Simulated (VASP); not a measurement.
# BaTlCdAuS (an interface model) in VASP: notebook, part 2 of 2

VASP 6.6.1.

### 4 Single point, LDA

File INCAR:

```
PREC = Accurate
ENCUT = 520
EDIFF = 1E-6
ISMEAR = -1
SIGMA = 0.1
LREAL = False
LASPH = True
NELM = 60
ALGO = Fast
ISIF = 2
LWAVE = False
LCHARG = False
GGA = CA
NBANDS = 63
```

File KPOINTS:

```
Automatic mesh
0
Gamma
  4 4 1
```

File POSCAR:

```
BaTlCdAuS
1.0
   -4.4984350000      0.0364380000      0.0297770000
   -2.2807740000      3.8917790000      0.0713240000
    0.1027900000     -0.2249480000    -15.7662010000
Ba S Cd Tl Au
2 2 2 2 2
Direct
    0.3692764518      0.8052303086      0.8308635791
    0.0368484019      0.4930117102      0.5881061520
    0.9930705033      0.5616731933      0.9503816068
    0.6570475891      0.1598129027      0.6986281224
    0.8084982803      0.4625032501      0.2995558813
    0.4593033678      0.1927183632      0.0808870267
    0.4682116853      0.1228354377      0.4232581491
    0.1167100683      0.8700470512      0.1839026099
    0.1071675148      0.8253304035      0.3821794478
    0.7962388829      0.5166491606      0.1239695657
```

Potentials or basis: VASP PAW LDA potentials, release 64 (Ba_sv, S, Cd, Tl_d, Au).

On the command line:

```console
> cat potpaw_LDA.64/Ba_sv/POTCAR potpaw_LDA.64/S/POTCAR potpaw_LDA.64/Cd/POTCAR potpaw_LDA.64/Tl_d/POTCAR potpaw_LDA.64/Au/POTCAR > POTCAR
> mpirun -np 1 vasp_std > vasp.out
```

OUTCAR:

```text
PREC = Accurate
   ENCUT = 520
   EDIFF = 1E-6
   ISMEAR = -1
   LREAL = False
   LASPH = True
   NELM = 60
   ISIF = 2
   GGA = CA

 ion  position               nearest neighbor table
   1  0.369  0.805  0.831-   3 3.08   3 3.12   4 3.21   4 3.31   3 3.44   4 3.46   2 4.53   2 4.61
                             2 4.73
   2  0.037  0.493  0.588-   4 2.97   4 3.08   7 3.14   4 3.33   9 3.70   7 3.77   1 4.53   1 4.61
                             1 4.73
   3  0.993  0.562  0.950-   6 2.82  10 2.93   1 3.08   1 3.12   1 3.44
   4  0.657  0.160  0.699-   2 2.97   2 3.08   1 3.21   1 3.31   2 3.33   1 3.46
   5  0.808  0.463  0.300-  10 2.78   9 2.83   9 2.87   8 2.89   9 3.00   7 3.17   7 3.21   8 3.25
                             7 3.34   8 3.39
   6  0.459  0.193  0.081-  10 2.65  10 2.66  10 2.72   3 2.82   8 3.02   8 3.05   8 3.11
   7  0.468  0.123  0.423-   9 2.55   9 2.65   9 2.82   2 3.14   5 3.17   5 3.21   5 3.34   2 3.77

   8  0.117  0.870  0.184-  10 2.70  10 2.78  10 2.79   5 2.89   6 3.02   6 3.05   6 3.11   9 3.14
                             5 3.25   5 3.39
   9  0.107  0.825  0.382-   7 2.55   7 2.65   7 2.82   5 2.83   5 2.87   5 3.00   8 3.14   2 3.70

  10  0.796  0.517  0.124-   6 2.65   6 2.66   8 2.70   6 2.72   8 2.78   5 2.78   8 2.79   3 2.93

[... 856 lines left out ...]
     63       8.4768      0.00000

------------------------ aborting loop because EDIFF is reached ----------------------------------------

  FORCE on cell =-STRESS in cart. coord.  units (eV):
  Direction    XX          YY          ZZ          XY          YZ          ZX
  --------------------------------------------------------------------------------------
  -------------------------------------------------------------------------------------
  Total        6.4641885      3.9804009     -3.1721808      1.5921937     -2.5227766     -0.6871712
  in kB       37.7105470     23.2207175    -18.5057526      9.2884815    -14.7172818     -4.0087942
  external PRESSURE =      14.1418373 kB  Pullay stress =       0.0000000 kB

 VOLUME and BASIS-vectors are now :
 -----------------------------------------------------------------------------
  energy-cutoff  :      520.00
  volume of cell :      274.64
      direct lattice vectors                 reciprocal lattice vectors
    -4.498435000  0.036438000  0.029777000    -0.223357166 -0.130905832  0.000411521
    -2.280774000  3.891779000  0.071324000     0.002067409  0.258230777 -0.003670890
     0.102790000 -0.224948000-15.766201000    -0.000412493  0.000920962 -0.063442650

 POSITION                                       TOTAL-FORCE (eV/Angst)
 -----------------------------------------------------------------------------------
     -3.41231      2.96033    -13.03113         0.081765      0.265064     -0.598022
     -1.22976      1.78774     -9.23594         0.856152      0.413143     -0.575185
     -5.65062      2.00831    -14.91428        -0.046966     -0.374009      0.197410
     -3.24837      0.48874    -10.98375        -0.446451     -0.022054     -0.085929
     -4.66105      1.76204     -4.66580         0.073859      0.460735     -0.500185
     -2.49738      0.74856     -1.24786         0.020848     -0.222289      1.311542
     -2.34287      0.39990     -6.65047         0.179791      0.504754     -0.128851
     -2.49049      3.34892     -2.83392        -0.038347     -0.647035     -0.754340
     -2.32519      3.12994     -5.96346        -0.770489     -1.075888      0.793759
     -4.74745      2.01181     -1.89397         0.089837      0.697578      0.339801
 -----------------------------------------------------------------------------------
    total drift:                               -0.001391      0.000182     -0.002452

  FREE ENERGIE OF THE ION-ELECTRON SYSTEM (eV)
  ---------------------------------------------------
  free  energy   TOTEN  =       -37.8709711762 eV

  energy  without entropy=      -37.8119486213  energy(sigma->0) =      -37.84145990
```

OSZICAR:

```text
N       E                     dE             d eps       ncg     rms          rms(c)
DAV:   1     0.729209411881E+03    0.72921E+03   -0.50790E+04  1260   0.152E+03
DAV:   2     0.684451266254E+01   -0.72236E+03   -0.69941E+03  1426   0.350E+02
DAV:   3    -0.398183456612E+02   -0.46663E+02   -0.46103E+02  1544   0.860E+01
DAV:   4    -0.411074755280E+02   -0.12891E+01   -0.12855E+01  1736   0.110E+01
DAV:   5    -0.411440078017E+02   -0.36532E-01   -0.36523E-01  1591   0.165E+00    0.172E+01
RMM:   6    -0.381062632385E+02    0.30377E+01   -0.10158E+01  1445   0.932E+00    0.123E+01
RMM:   7    -0.379246809896E+02    0.18158E+00   -0.17204E+00  1534   0.332E+00    0.616E+00
RMM:   8    -0.378791016087E+02    0.45579E-01   -0.34624E-01  1573   0.170E+00    0.112E+00
RMM:   9    -0.378708294474E+02    0.82722E-02   -0.88157E-02  1684   0.798E-01    0.485E-01
RMM:  10    -0.378705282671E+02    0.30118E-03   -0.18098E-02  1923   0.331E-01    0.372E-01
RMM:  11    -0.378707224373E+02   -0.19417E-03   -0.53309E-03  1857   0.200E-01    0.157E-01
RMM:  12    -0.378708683305E+02   -0.14589E-03   -0.18849E-03  2232   0.104E-01    0.458E-02
RMM:  13    -0.378709343029E+02   -0.65972E-04   -0.71477E-04  2406   0.532E-02    0.246E-02
RMM:  14    -0.378709569368E+02   -0.22634E-04   -0.22383E-04  2382   0.306E-02    0.926E-03
RMM:  15    -0.378709656547E+02   -0.87179E-05   -0.90989E-05  2279   0.191E-02    0.571E-03
RMM:  16    -0.378709690995E+02   -0.34448E-05   -0.35659E-05  2030   0.123E-02    0.294E-03
RMM:  17    -0.378709706230E+02   -0.15236E-05   -0.16411E-05  1698   0.814E-03    0.171E-03
RMM:  18    -0.378709711762E+02   -0.55314E-06   -0.63790E-06  1329   0.517E-03
   1 F= -.37870971E+02 E0= -.37841460E+02  d E =-.590226E-01
```

stdout:

```text
POSCAR found type information on POSCAR BaS CdTlAu
 POSCAR found :  5 types and      10 ions
 scaLAPACK will be used
 LDA part: xc-table for (Slater(with rela. corr.)+CA(PZ))
 , standard interpolation
 POSCAR, INCAR and KPOINTS ok, starting setup
 FFT: planning ... GRIDC
 FFT: planning ... GRID_SOFT
 FFT: planning ... GRID
 WAVECAR not read
 entering main loop
WARNING in EDDRMM: call to ZHEGV failed, returncode =   8  4     46
WARNING in EDDRMM: call to ZHEGV failed, returncode =   8  4     31
WARNING in EDDRMM: call to ZHEGV failed, returncode =   8  4     46
```

It took 3.6 min on 1 thread of AMD EPYC 9R45 (Zen 5), shared host; peak memory 0.39 GiB.

What came out:

```yaml
Free_energy: -37.8710 eV
Pressure: 1.4 GPa
Largest_force: 1.543 eV/Å
Band_gap_on_the_k_mesh: none (metal or under the smearing width)
```

Forces on the atoms (eV/Å):
```
Ba   0.082  0.265 -0.598
Ba   0.856  0.413 -0.575
S   -0.047 -0.374  0.197
S   -0.446 -0.022 -0.086
Cd   0.074  0.461 -0.500
Cd   0.021 -0.222  1.312
Tl   0.180  0.505 -0.129
Tl  -0.038 -0.647 -0.754
Au  -0.770 -1.076  0.794
Au   0.090  0.698  0.340
```

Stress tensor (GPa, compression positive):
```
 3.77  0.93 -0.40
 0.93  2.32 -1.47
-0.40 -1.47 -1.85
```

Caveat: the k mesh is coarse (spacing up to 0.41 Å⁻¹), so the values aren't converged.
